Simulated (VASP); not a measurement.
# LaS2 in VASP: a series of runs

LaS2 is run at these levels: PBEsol; tasks: single point.

All numbers are computed with VASP 6.6.1; they aren't measurements. Logs are shortened: lines on timing, memory, paths and dates and some standing lists are left out, and cuts for length are marked.

### Step 1. The cell of the first run

Symmetry: Fm-3m, No. 225, cubic system. The conventional cell has a = 6.776 Å, b = 6.776 Å, c = 6.776 Å, α = 90.00°, β = 90.00°, γ = 90.00°. La (site symmetry m-3m) has 8 S at 2.93 Å within 3.9 Å. Within 3.9 Å of S (site symmetry -43m) lie 4 La at 2.93 Å and 6 S at 3.39 Å.

### Step 2. Single point, PBEsol (25.92 Å³/atom)

INCAR reads:

```
PREC     = Accurate       # precision mode
ENCUT    = 520            # plane-wave cutoff, eV
EDIFF    = 1E-6           # SCF threshold, eV
ISMEAR   = 0              # smearing method
SIGMA    = 0.05           # smearing width, eV
LREAL    = False          # projectors in reciprocal space
LASPH    = True           # aspherical terms in the spheres
NELM     = 80             # most SCF steps
ALGO     = Normal         # electronic algorithm
ISIF     = 2              # what is computed and relaxed
LWAVE    = False          # write WAVECAR
LCHARG   = False          # write CHGCAR
GGA      = PS             # functional
NBANDS   = 18             # bands
```

KPOINTS reads:

```
regular mesh
0
Gamma
  8 8 8
```

POSCAR reads:

```
LaS2
1.0
    0.0000000000      3.3878303340      3.3878303340
    3.3878303340      0.0000000000      3.3878303340
    3.3878303340      3.3878303340      0.0000000000
La S
1 2
Direct
    0.0000000000      0.0000000000      0.0000000000
    0.2500000000      0.2500000000      0.2500000000
    0.7500000000      0.7500000000      0.7500000000
```

Potentials or basis: VASP PAW PBE potentials, release 64 (La, S).

On the command line:

```console
$ cat potpaw_PBE.64/La/POTCAR potpaw_PBE.64/S/POTCAR > POTCAR
$ mpirun -np 1 vasp_std > vasp.out
```

OUTCAR:

```text
PREC = Accurate
   ENCUT = 520
   EDIFF = 1E-6
   ISMEAR = 0
   LREAL = False
   LASPH = True
   NELM = 80
   ISIF = 2
   GGA = PS

 ion  position               nearest neighbor table
   1  0.000  0.000  0.000-   3 2.93   3 2.93   3 2.93   2 2.93   3 2.93   2 2.93   2 2.93   2 2.93

   2  0.250  0.250  0.250-   1 2.93   1 2.93   1 2.93   1 2.93
   3  0.750  0.750  0.750-   1 2.93   1 2.93   1 2.93   1 2.93

  LATTYP: Found a face centered cubic cell.
 ALAT       =     6.7756606680

  Lattice vectors:

 A1 = (   0.0000000000,   3.3878303340,   3.3878303340)
 A2 = (   3.3878303340,   0.0000000000,   3.3878303340)
 A3 = (   3.3878303340,   3.3878303340,   0.0000000000)

Analysis of symmetry for initial positions (statically):
=====================================================================
 Subroutine PRICEL returns:
 Original cell was already a primitive cell.

 Routine SETGRP: Setting up the symmetry group for a
 face centered cubic supercell.

 Subroutine GETGRP returns: Found 48 space group operations
 (whereof 48 operations were pure point group operations)
 out of a pool of 48 trial point group operations.

The static configuration has the point symmetry O_h .

Analysis of symmetry for dynamics (positions and initial velocities):
=====================================================================
 Subroutine PRICEL returns:
 Original cell was already a primitive cell.

 Routine SETGRP: Setting up the symmetry group for a
 face centered cubic supercell.

 Subroutine GETGRP returns: Found 48 space group operations
 (whereof 48 operations were pure point group operations)
 out of a pool of 48 trial point group operations.

The dynamic configuration has the point symmetry O_h .

 Subroutine INISYM returns: Found 48 space group operations
 (whereof 48 operations are pure point group operations),
 and found     1 'primitive' translations

----------------------------------------------------------------------------------------

                                     Primitive cell

  volume of cell :      77.7669

  direct lattice vectors                    reciprocal lattice vectors
     0.000000000  3.387830334  3.387830334    -0.147587084  0.147587084  0.147587084
     3.387830334  0.000000000  3.387830334     0.147587084 -0.147587084  0.147587084
     3.387830334  3.387830334  0.000000000     0.147587084  0.147587084 -0.147587084

  length of vectors
     4.791115605  4.791115605  4.791115605     0.255628328  0.255628328  0.255628328

  position of ions in fractional coordinates (direct lattice)
     0.000000000  0.000000000  0.000000000
     0.250000000  0.250000000  0.250000000
     0.750000000  0.750000000  0.750000000

  ion indices of the primitive-cell ions
   primitive index   ion index
                 1           1
                 2           2
                 3           3

----------------------------------------------------------------------------------------

 KPOINTS: regular mesh

Automatic generation of k-mesh.
 Grid dimensions read from file:
 generate k-points for:    8    8    8

 Generating k-lattice:

  Cartesian coordinates                     Fractional coordinates (reciprocal lattice)
    -0.018448385  0.018448385  0.018448385     0.125000000  0.000000000  0.000000000
     0.018448385 -0.018448385  0.018448385     0.000000000  0.125000000  0.000000000
     0.018448385  0.018448385 -0.018448385     0.000000000  0.000000000  0.125000000

  Length of vectors
     0.031953541  0.031953541  0.031953541

  Shift w.r.t. Gamma in fractional coordinates (k-lattice)
     0.000000000  0.000000000  0.000000000

 Subroutine IBZKPT returns following result:
 ===========================================

 Found     29 irreducible k-points:

 Following reciprocal coordinates:
            Coordinates               Weight
  0.000000  0.000000  0.000000      1.000000
  0.125000  0.000000  0.000000      8.000000
  0.250000  0.000000  0.000000      8.000000
  0.375000  0.000000  0.000000      8.000000
  0.500000  0.000000  0.000000      4.000000
  0.125000  0.125000  0.000000      6.000000
[... 16 lines left out ...]
  0.500000  0.250000  0.125000     48.000000
 -0.375000  0.250000  0.125000     24.000000
 [... further k-points ...]
   k-points           NKPTS =     29   k-points in BZ     NKDIM =     29   number of bands    NBANDS=     18
   number of dos      NEDOS =    301   number of ions     NIONS =      3
   total plane-waves  NPLWV =  46656
   dimension x,y,z NGX =    36 NGY =   36 NGZ =   36
   dimension x,y,z NGXF=    72 NGYF=   72 NGZF=   72
   ions per type =               1   2
   NGX,Y,Z   is equivalent  to a cutoff of  12.49, 12.49, 12.49 a.u.
   NGXF,Y,Z  is equivalent  to a cutoff of  24.98, 24.98, 24.98 a.u.
 SYSTEM =  unknown system
   PREC   = accura    normal or accurate (medium, high low for compatibility)
   ISTART =      0    job   : 0-new  1-cont  2-samecut
   ICHARG =      2    charge: 1-file 2-atom 10-const
   ISPIN  =      1    spin polarized calculation?
   LNONCOLLINEAR =      F non collinear calculations
   LSORBIT =      F    spin-orbit coupling
   LASPH  =      T    aspherical Exc in radial PAW
   ENCUT  =  520.0 eV  38.22 Ry    6.18 a.u.   8.91  8.91  8.91*2*pi/ulx,y,z
   NELM   =     80;   NELMIN=  2; NELMDL= -5     # of ELM steps
   EDIFF  = 0.1E-05   stopping-criterion for ELM
   LREAL  =      F    real-space projection
   EDIFFG = 0.1E-04   stopping-criterion for IOM
   NSW    =      0    number of steps for IOM
   IBRION =     -1    ionic relax: 0-MD 1-quasi-New 2-CG
   NFREE  =      0    steps in history (QN), initial steepest desc. (CG)
   ISIF   =      2    stress and relaxation
   ISYM   =      2    0-nonsym 1-usesym 2-fastsym
   POTIM  = 0.5000    time-step for ionic-motion
   TEBEG  =    0.0;   TEEND  =   0.0 temperature during run
   PSTRESS=    0.0 pullay stress
   NELECT =      23.0000    total number of electrons
   NUPDOWN=      -1.0000    fix difference up-down
   EMIN   =  10.00;   EMAX   =-10.00  energy-range for DOS
   EFERMI =   0.00;   METHOD = LEGACY
   ISMEAR =     0;   SIGMA  =   0.05  broadening in eV -4-tet -1-fermi 0-gaus
   EFERMI_NEDOS =   21; number of points for ismear=-14 and -15
   IALGO  =     38    algorithm
   IMIX   =      4    mixing-type and parameters
     AMIX     =   0.40;   BMIX     =  1.00
     AMIX_MAG =   1.60;   BMIX_MAG =  1.00
  volume/ion in A,a.u.               =      25.92       174.93
  Fermi-wavevector in a.u.,A,eV,Ry     =   1.090735  2.061190 16.186881  1.189702
  Thomas-Fermi vector in A             =   2.226965
   LORBIT       =      0    0 simple, 1 ext, 2 COOP (PROOUT), +10 PAW based schemes
   GGA     = PS    functional components
   LHFCALC =     F    Hartree Fock is set to
   AEXX    =    0.0000 exact exchange contribution
   IVDW    =     0    specifies the selected vdW correction
   LEPSILON=     F    determine dielectric tensor
   LRPA    =     F    only Hartree local field effects (RPA)
 non-spin polarized calculation
 Gauss-broadening in eV      SIGMA  =   0.05
  energy-cutoff  :      520.00
  volume of cell :       77.77
 maximum number of plane-waves:      2120
   NGX = 17   NGY = 17   NGZ = 17

 number of electron      23.0000001 magnetization

 Free energy of the ion-electron system (eV)
  ---------------------------------------------------
  ext. energy  EPLUGINS =         0.00000000
  ---------------------------------------------------
  free energy    TOTEN  =       -18.72061005 eV

  energy without entropy =      -18.71313533  energy(sigma->0) =      -18.71687269

 E-fermi :   4.5830     XC(G=0):  -9.5124

 val. band max:        4.5733661954   @ k =   0.5000   0.2500   0.1250
 cond. band min:       4.6072814320   @ k =  -0.2500   0.3750   0.1250
 fundamental gap:      0.0339152366
 Fermi energy:         4.5829704802

 k-point     1 :       0.0000    0.0000    0.0000
  band No.  band energies     occupation
      1     -26.5176      2.00000
      2     -10.2486      2.00000
      3     -10.2486      2.00000
      4     -10.2486      2.00000
      5      -7.2813      2.00000
      6      -5.6041      2.00000
[... 10 lines left out ...]
     17       8.4315      0.00000
     18       8.6199      0.00000

 k-point     2 :       0.1250    0.0000    0.0000
  band No.  band energies     occupation
      1     -26.5153      2.00000
      2     -10.3517      2.00000
      3     -10.2555      2.00000
      4     -10.2555      2.00000
      5      -7.1041      2.00000
      6      -5.6966      2.00000
[... 10 lines left out ...]
     17       8.4464      0.00000
     18       8.6144      0.00000

 k-point     3 :       0.2500    0.0000    0.0000
  band No.  band energies     occupation
      1     -26.5096      2.00000
      2     -10.5651      2.00000
      3     -10.2720      2.00000
      4     -10.2720      2.00000
      5      -6.7547      2.00000
      6      -5.8387      2.00000
[... 10 lines left out ...]
     17       8.4772      0.00000
     18       8.4775      0.00000

 k-point     4 :       0.3750    0.0000    0.0000
  band No.  band energies     occupation
      1     -26.5039      2.00000
      2     -10.7443      2.00000
      3     -10.2883      2.00000
      4     -10.2883      2.00000
      5      -6.6083      2.00000
      6      -5.7600      2.00000
[... 375 lines left out ...]
      4     -10.2936      2.00000
      5      -6.4158      2.00000
      6      -6.0001      2.00000
[... 10 lines left out ...]
     17       8.4786      0.00000
     18       8.4904      0.00000

 k-point    23 :       0.5000    0.2500    0.1250
  band No.  band energies     occupation
      1     -26.5007      2.00000
      2     -10.7133      2.00000
      3     -10.4423      2.00000
      4     -10.3119      2.00000
      5      -6.2685      2.00000
      6      -5.9341      2.00000
[... 10 lines left out ...]
     17       8.4394      0.00000
     18       8.4782      0.00000

 k-point    24 :      -0.3750    0.2500    0.1250
  band No.  band energies     occupation
      1     -26.4988      2.00000
      2     -10.7374      2.00000
      3     -10.4810      2.00000
      4     -10.3206      2.00000
      5      -6.2911      2.00000
      6      -5.8142      2.00000
[... 10 lines left out ...]
     17       8.4143      0.00000
     18       8.4766      0.00000

 [... further k-points ...]

------------------------ aborting loop because EDIFF is reached ----------------------------------------

  FORCE on cell =-STRESS in cart. coord.  units (eV):
  Direction    XX          YY          ZZ          XY          YZ          ZX
  --------------------------------------------------------------------------------------
  -------------------------------------------------------------------------------------
  Total       -0.6409902     -0.6409902     -0.6409902      0.0000000      0.0000000     -0.0000000
  in kB      -13.2058692    -13.2058692    -13.2058692      0.0000000      0.0000000     -0.0000000
  external PRESSURE =     -13.2058692 kB  Pullay stress =       0.0000000 kB

 VOLUME and BASIS-vectors are now :
 -----------------------------------------------------------------------------
  energy-cutoff  :      520.00
  volume of cell :       77.77
      direct lattice vectors                 reciprocal lattice vectors
     0.000000000  3.387830334  3.387830334    -0.147587084  0.147587084  0.147587084
     3.387830334  0.000000000  3.387830334     0.147587084 -0.147587084  0.147587084
     3.387830334  3.387830334  0.000000000     0.147587084  0.147587084 -0.147587084

 POSITION                                       TOTAL-FORCE (eV/Angst)
 -----------------------------------------------------------------------------------
      0.00000      0.00000      0.00000        -0.000000     -0.000000     -0.000000
      1.69392      1.69392      1.69392        -0.000000     -0.000000     -0.000000
      5.08175      5.08175      5.08175         0.000000      0.000000      0.000000
 -----------------------------------------------------------------------------------
    total drift:                                0.000000      0.000000      0.000000

  FREE ENERGIE OF THE ION-ELECTRON SYSTEM (eV)
  ---------------------------------------------------
  free  energy   TOTEN  =       -18.7206100456 eV

  energy  without entropy=      -18.7131353342  energy(sigma->0) =      -18.71687269
```

It took 77 s on 1 thread of Intel Xeon 8259CL, shared host; peak memory 0.23 GiB.

What came out:

```yaml
Free_energy: -18.7206 eV
Pressure: -1.3 GPa
Band_gap_on_the_k_mesh: zero (an odd number of electrons rules out a gap without spin polarisation)
```

Caveat: the PAW data sets were made with another functional, which shifts forces and pressure a little; spin-orbit coupling is left out, which moves the levels of the heavy elements.

### Step 3. Single point, PBEsol (26.31 Å³/atom)

This run uses another cell than the first one, of 26.31 Å³/atom.

INCAR reads:

```
PREC = Accurate ; ENCUT = 520
EDIFF = 1E-6 ; ISMEAR = 0
SIGMA = 0.05 ; LREAL = False
LASPH = True ; NELM = 60
ALGO = Normal ; ISIF = 2
LWAVE = False ; LCHARG = False
GGA = PS ; NBANDS = 18
```

KPOINTS is that of step 2.

POSCAR reads:

```
LaS2
1.0
    0.0000000000      3.4047289537      3.4047289537
    3.4047289537      0.0000000000      3.4047289537
    3.4047289537      3.4047289537      0.0000000000
La S
1 2
Direct
    0.0000000000      0.0000000000      0.0000000000
    0.2500000000      0.2500000000      0.2500000000
    0.7500000000      0.7500000000      0.7500000000
```

Potentials or basis: VASP PAW PBE potentials, release 64 (La, S).

On the command line:

```console
$ cat potpaw_PBE.64/La/POTCAR potpaw_PBE.64/S/POTCAR > POTCAR
$ mpirun -np 1 vasp_std > vasp.out
```

Run time: 78 s. Hardware: 1 thread of Intel Xeon 8259CL, shared host; peak memory 0.23 GiB.

Results (log left out):

```
Free energy            : -18.7080 eV
Pressure               : -2.2 GPa
Band gap on the k mesh : zero (an odd number of electrons rules out a gap without spin polarisation)
```

Levels at points of the mesh, in eV from the Fermi level:
| k point | band 8 | band 9 | band 10 | band 11 | band 12 | band 13 | band 14 | band 15 | band 16 | band 17 |
| --- | --- | --- | --- | --- | --- | --- | --- | --- | --- | --- |
| (0.00, 0.00, 0.00) | -3.05 | -3.05 | 0.08 | 0.08 | 0.08 | 3.09 | 3.09 | 3.78 | 3.78 | 3.78 |
| (0.50, 0.00, 0.00) | -2.32 | -1.40 | -1.31 | -0.83 | -0.83 | 3.41 | 3.66 | 3.66 | 3.79 | 3.83 |
| (0.50, 0.50, 0.00) | -1.87 | -1.87 | -0.36 | -0.36 | 0.42 | 3.26 | 3.41 | 3.63 | 3.63 | 3.78 |

Caveat: the PAW data sets were made with another functional, which shifts forces and pressure a little; spin-orbit coupling is left out, which moves the levels of the heavy elements.

### Step 4. Single point, PBEsol (26.43 Å³/atom)

This run uses another cell than the first one, of 26.43 Å³/atom.

INCAR reads:

```
PREC = Accurate
ENCUT = 520
EDIFF = 1E-7
ISMEAR = 0
SIGMA = 0.05
LREAL = F
LASPH = T
NELM = 80
ALGO = Normal
ISIF = 2
LWAVE = F
LCHARG = F
GGA = PS
NBANDS = 18
```

KPOINTS is that of step 3.

POSCAR reads:

```
LaS2
1.0
    0.0000000000      3.4098298488      3.4098298488
    3.4098298488      0.0000000000      3.4098298488
    3.4098298488      3.4098298488      0.0000000000
La S
1 2
Direct
    0.0000000000      0.0000000000      0.0000000000
    0.2500000000      0.2500000000      0.2500000000
    0.7500000000      0.7500000000      0.7500000000
```

On the command line:

```console
$ cat potpaw_PBE.64/La/POTCAR potpaw_PBE.64/S/POTCAR > POTCAR
$ mpirun -np 1 vasp_std > vasp.out
```

Wall time 1.8 min (1 thread of Intel Xeon 8259CL, shared host); peak memory 0.24 GiB.

Results (log left out):

```
Free energy            : -18.7029 eV
Pressure               : -2.5 GPa
Band gap on the k mesh : zero (an odd number of electrons rules out a gap without spin polarisation)
```

Levels at points of the mesh, in eV from the Fermi level:
```
           k point  band 10  band 11  band 12  band 13  band 14  band 15
(0.00, 0.00, 0.00)     0.08     0.08     0.08     3.10     3.10     3.76
(0.50, 0.00, 0.00)    -1.31    -0.83    -0.83     3.39     3.64     3.64
(0.50, 0.50, 0.00)    -0.36    -0.36     0.42     3.25     3.40     3.61
```

Caveat: the PAW data sets were made with another functional, which shifts forces and pressure a little; spin-orbit coupling is left out, which moves the levels of the heavy elements.

(Continued in part 2 of 3.)
